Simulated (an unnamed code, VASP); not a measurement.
## One calculation of BiB2Sb, two programs

INCAR

```
SYSTEM = BiB2Sb
PREC = Accurate
ENCUT = 520
EDIFF = 1E-6
ISMEAR = 0
SIGMA = 0.01
LREAL = .FALSE.
LASPH = .TRUE.
NELM = 100
ALGO = Normal
ISIF = 2
LWAVE = .FALSE.
LCHARG = .FALSE.
GGA = PS
NBANDS = 21
```

KPOINTS

```
Automatic mesh
0
G
  4 4 4
  0 0 0
```

POSCAR

```
BiB2Sb
1.0
    3.7932038829      0.0000000000      0.0000000000
    0.0000000000      3.7932038829      0.0000000000
    0.0000000000      0.0000000000      5.3645596203
Sb B Bi
1 2 1
Direct
    0.0000000000      0.0000000000      0.0000000000
    0.0000000000      0.5000000000      0.7618180387
    0.5000000000      0.0000000000      0.2381819613
    0.5000000000      0.5000000000      0.5000000000
```

Input for the unnamed code:

```yaml
crystal:
  lattice:
    - [3.7932038829, 0.0, 0.0]
    - [0.0, 3.7932038829, 0.0]
    - [0.0, 0.0, 5.3645596203]
  atoms:
    - { symbol: Sb, position: [0.0, 0.0, 0.0] }
    - { symbol: B, position: [0.0, 0.5, 0.7618180387] }
    - { symbol: Bi, position: [0.5, 0.5, 0.5] }
    - { symbol: B, position: [0.5, 0.0, 0.2381819613] }
kpoints:
  mp_grid: { grid: [4, 4, 4] }
hamiltonian:
  xc: pbesol
scf:
  occupations: { method: fixed }
  n_extra_bands: 5
output:
  forces: true
  stress: true
  eigenvalues: true
```

The cell was built by a generator and needn't be a form met in nature.

Alike in both runs: task single point; functional PBEsol; k mesh 4 × 4 × 4; no spin polarisation.

|  | VASP | unnamed code |
| --- | --- | --- |
| version | VASP 6.6.1 | unnamed code |
| potentials or method | VASP PAW PBE potentials, release 64 (Sb, B, Bi_d) | plane waves, PAW |
| plane-wave cutoff (eV) | 520 | 420 |
| occupations | gaussian, width 0.01 eV | fixed |
| valence electrons in the cell | 26 | 36 |

```csv
,VASP,unnamed code,unnamed code less VASP
gap on the k mesh at the Fermi level (eV),0.55,0.56,+0.013
pressure (GPa),-1.3,-1.6,-0.28
largest component of the traceless stress (GPa),0.80,0.78,-0.019
rms of the force components (eV/Å),0.018,0.005,-0.0125
```

The two sets of potentials don't hold the same shells in valence.

Caveats: the PAW data sets were made with another functional, which shifts forces and pressure a little (VASP); spin-orbit coupling is left out, which as a rule narrows the gap of such compounds by several tenths of an eV. A k mesh can miss the band edges. As with any semilocal functional, this PBEsol gap is likely too small.

Run times:

|  | unnamed code | VASP |
| --- | --- | --- |
| wall time | 1.2 s | not given |
| run on | 4 threads | 1 core |
| processor | not recorded | Intel Xeon Platinum 8488C (Sapphire Rapids) |
| launch command | `dft run input.yaml --threads 4 --pin off --max-ram 3686MiB --backend cpu --events-out ev --progress --plain --runs-dir out` | `mpirun -np 1 vasp_std > vasp.out` |

Each time is that of a single run on a host shared with other jobs, which can slow it. A time includes anything else that the run computed. The unnamed code was a development build.
